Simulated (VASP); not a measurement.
# Na3SBr (Pm-3m) in VASP: a series of runs, part 2 of 2

VASP 6.6.1. Earlier steps stand in the parts before.

## Step 3: Relaxation of cell and atoms, PBEsol

This run uses another cell than the first one, of 28.07 Å³/atom.

Contents of INCAR:

```
PREC = Accurate
ENCUT = 500
EDIFF = 1E-7
ISMEAR = 0
SIGMA = 0.02
LREAL = F
LASPH = T
NELM = 120
ALGO = Normal
ISIF = 3
LWAVE = F
LCHARG = F
GGA = PS
IBRION = 2
NSW = 60
EDIFFG = -0.01
GGA_COMPAT = F
NELMIN = 4
```

Contents of KPOINTS:

```
Automatic mesh
0
Gamma
  3 3 3
```

Contents of POSCAR:

```
Na3SBr
1.0
    5.1968467889      0.0000000000      0.0000000000
    0.0000000000      5.1968467889      0.0000000000
    0.0000000000      0.0000000000      5.1968467889
Br S Na
1 1 3
Direct
    0.0000000000      0.0000000000      0.0000000000
    0.5000000000      0.5000000000      0.5000000000
    0.5000000000      0.5000000000      0.0000000000
    0.0000000000      0.5000000000      0.5000000000
    0.5000000000      0.0000000000      0.5000000000
```

Potentials or basis: VASP PAW PBE potentials, release 64 (Br, S, Na_pv).

The run is started by

```sh
> cat potpaw_PBE.64/Br/POTCAR potpaw_PBE.64/S/POTCAR potpaw_PBE.64/Na_pv/POTCAR > POTCAR
> mpirun -np 1 vasp_std > vasp.out
```

OUTCAR:

```text
PREC = Accurate
   ENCUT = 500
   EDIFF = 1E-7
   ISMEAR = 0
   LREAL = F
   LASPH = T
   NELM = 120
   ISIF = 3
   GGA = PS
   IBRION = 2
   NSW = 60
   EDIFFG = -0.01
   NELMIN = 4

 ion  position               nearest neighbor table
   1  0.000  0.000  0.000-
   2  0.500  0.500  0.500-   3 2.60   4 2.60   5 2.60   3 2.60   5 2.60   4 2.60
   3  0.500  0.500  0.000-   2 2.60   2 2.60
   4  0.000  0.500  0.500-   2 2.60   2 2.60
   5  0.500  0.000  0.500-   2 2.60   2 2.60

  LATTYP: Found a simple cubic cell.
 ALAT       =     5.1968467889

  Lattice vectors:

 A1 = (   5.1968467889,   0.0000000000,   0.0000000000)
 A2 = (   0.0000000000,   5.1968467889,   0.0000000000)
 A3 = (   0.0000000000,   0.0000000000,   5.1968467889)

Analysis of symmetry for initial positions (statically):
=====================================================================
 Subroutine PRICEL returns:
 Original cell was already a primitive cell.

 Routine SETGRP: Setting up the symmetry group for a
 simple cubic supercell.

 Subroutine GETGRP returns: Found 48 space group operations
 (whereof 48 operations were pure point group operations)
 out of a pool of 48 trial point group operations.

The static configuration has the point symmetry O_h .

Analysis of symmetry for dynamics (positions and initial velocities):
=====================================================================
 Subroutine PRICEL returns:
 Original cell was already a primitive cell.

 Routine SETGRP: Setting up the symmetry group for a
 simple cubic supercell.
[... 163 lines left out ...]
      0.00000      0.00000      0.00000         0.000000      0.000000      0.000000
      2.59842      2.59842      2.59842         0.000000      0.000000      0.000000
      2.59842      2.59842      0.00000         0.000000      0.000000      0.000000
      0.00000      2.59842      2.59842         0.000000      0.000000      0.000000
      2.59842      0.00000      2.59842         0.000000      0.000000      0.000000
 -----------------------------------------------------------------------------------
    total drift:                               -0.000000      0.000000     -0.000000

  FREE ENERGIE OF THE ION-ELECTRON SYSTEM (eV)
  ---------------------------------------------------
  free  energy   TOTEN  =       -16.1538765594 eV

  energy  without entropy=      -16.1538765594  energy(sigma->0) =      -16.15387656

--------------------------------------- Ionic step        2  -------------------------------------------

 number of electron      34.0000064 magnetization

 Free energy of the ion-electron system (eV)
  ---------------------------------------------------
  ext. energy  EPLUGINS =         0.00000000
  ---------------------------------------------------
  free energy    TOTEN  =       -16.15395363 eV

  energy without entropy =      -16.15395363  energy(sigma->0) =      -16.15395363

 E-fermi :  -0.4941     XC(G=0):  -7.4353

 val. band max:       -0.6709142807   @ k =   0.0000   0.0000   0.0000
 cond. band min:       1.8072473644   @ k =   0.0000   0.0000   0.0000
 fundamental gap:      2.4781616451
 Fermi energy:        -0.4941020651

 k-point     1 :       0.0000    0.0000    0.0000
  band No.  band energies     occupation
      1     -22.7325      2.00000
      2     -22.7325      2.00000
      3     -22.7325      2.00000
      4     -22.7247      2.00000
      5     -22.7247      2.00000
      6     -22.7247      2.00000
[... 85 lines left out ...]
     20       5.4733      0.00000
     21       5.4733      0.00000

------------------------ aborting loop because EDIFF is reached ----------------------------------------

  FORCE on cell =-STRESS in cart. coord.  units (eV):
  Direction    XX          YY          ZZ          XY          YZ          ZX
  --------------------------------------------------------------------------------------
  -------------------------------------------------------------------------------------
  Total        0.0262858      0.0262858      0.0262858     -0.0000000     -0.0000000      0.0000000
  in kB        0.2995387      0.2995387      0.2995387     -0.0000000     -0.0000000      0.0000000
  external PRESSURE =       0.2995387 kB  Pullay stress =       0.0000000 kB

 VOLUME and BASIS-vectors are now :
 -----------------------------------------------------------------------------
  energy-cutoff  :      500.00
  volume of cell :      140.60
      direct lattice vectors                 reciprocal lattice vectors
     5.199872305  0.000000000 -0.000000000     0.192312415 -0.000000000 -0.000000000
     0.000000000  5.199872305  0.000000000    -0.000000000  0.192312415 -0.000000000
     0.000000000  0.000000000  5.199872305     0.000000000 -0.000000000  0.192312415

 POSITION                                       TOTAL-FORCE (eV/Angst)
 -----------------------------------------------------------------------------------
      0.00000      0.00000      0.00000         0.000000      0.000000      0.000000
      2.59994      2.59994      2.59994         0.000000      0.000000      0.000000
      2.59994      2.59994      0.00000        -0.000000      0.000000      0.000000
      0.00000      2.59994      2.59994        -0.000000     -0.000000      0.000000
      2.59994      0.00000      2.59994        -0.000000     -0.000000      0.000000
 -----------------------------------------------------------------------------------
    total drift:                               -0.000000     -0.000000     -0.000000

  FREE ENERGIE OF THE ION-ELECTRON SYSTEM (eV)
  ---------------------------------------------------
  free  energy   TOTEN  =       -16.1539536300 eV

  energy  without entropy=      -16.1539536300  energy(sigma->0) =      -16.15395363

 reached required accuracy - stopping structural energy minimisation
```

OSZICAR:

```text
N       E                     dE             d eps       ncg     rms          rms(c)
DAV:   1     0.287331981146E+03    0.28733E+03   -0.16328E+04   168   0.155E+03
DAV:   2     0.194972249898E+02   -0.26783E+03   -0.25895E+03   173   0.394E+02
DAV:   3    -0.160110655871E+02   -0.35508E+02   -0.35248E+02   204   0.139E+02
[... 16 lines left out ...]
DAV:   2    -0.161540705368E+02    0.48112E-03   -0.76792E-04   183   0.275E-01    0.716E-02
DAV:   3    -0.161539660768E+02    0.10446E-03   -0.24623E-04   209   0.159E-01    0.283E-02
DAV:   4    -0.161539555695E+02    0.10507E-04   -0.98469E-06   186   0.233E-02    0.116E-02
DAV:   5    -0.161539536786E+02    0.18909E-05   -0.63938E-07   174   0.721E-03    0.427E-03
DAV:   6    -0.161539536300E+02    0.48562E-07   -0.10319E-07   109   0.545E-03
   2 F= -.16153954E+02 E0= -.16153954E+02  d E =-.770707E-04
```

Run time: 40 s. Hardware: 1 thread of Intel Xeon 8259CL, shared host; peak memory 0.24 GiB.

What came out:

| Quantity | Value |
| --- | --- |
| Free energy | -16.1540 eV |
| Relaxed volume | 28.12 Å³/atom |
| Relaxed cell | a = 5.200 Å, b = 5.200 Å, c = 5.200 Å, α = 90.00°, β = 90.00°, γ = 90.00° |
| Space group after relaxing (to 0.1 Å) | Pm-3m (No. 221) |
| Energy gained by relaxing | 0.0 meV/atom |
| Ionic steps | 2 |
| Pressure after relaxing | 0.0 GPa |
| Band gap on the k mesh | 2.48 eV |

Final structure:
```cif
data_structure
_symmetry_space_group_name_H-M 'P 1'
_symmetry_Int_Tables_number 1
_cell_length_a 5.1999
_cell_length_b 5.1999
_cell_length_c 5.1999
_cell_angle_alpha 90.000
_cell_angle_beta 90.000
_cell_angle_gamma 90.000
_cell_volume 140.60
loop_
_atom_site_label
_atom_site_type_symbol
_atom_site_fract_x
_atom_site_fract_y
_atom_site_fract_z
_atom_site_occupancy
Br1 Br 0.00000 0.00000 0.00000 1
S1 S 0.50000 0.50000 0.50000 1
Na1 Na 0.50000 0.50000 0.00000 1
Na2 Na 0.00000 0.50000 0.50000 1
Na3 Na 0.50000 0.00000 0.50000 1
```

Caveat: the PAW data sets were made with another functional, which shifts forces and pressure a little.
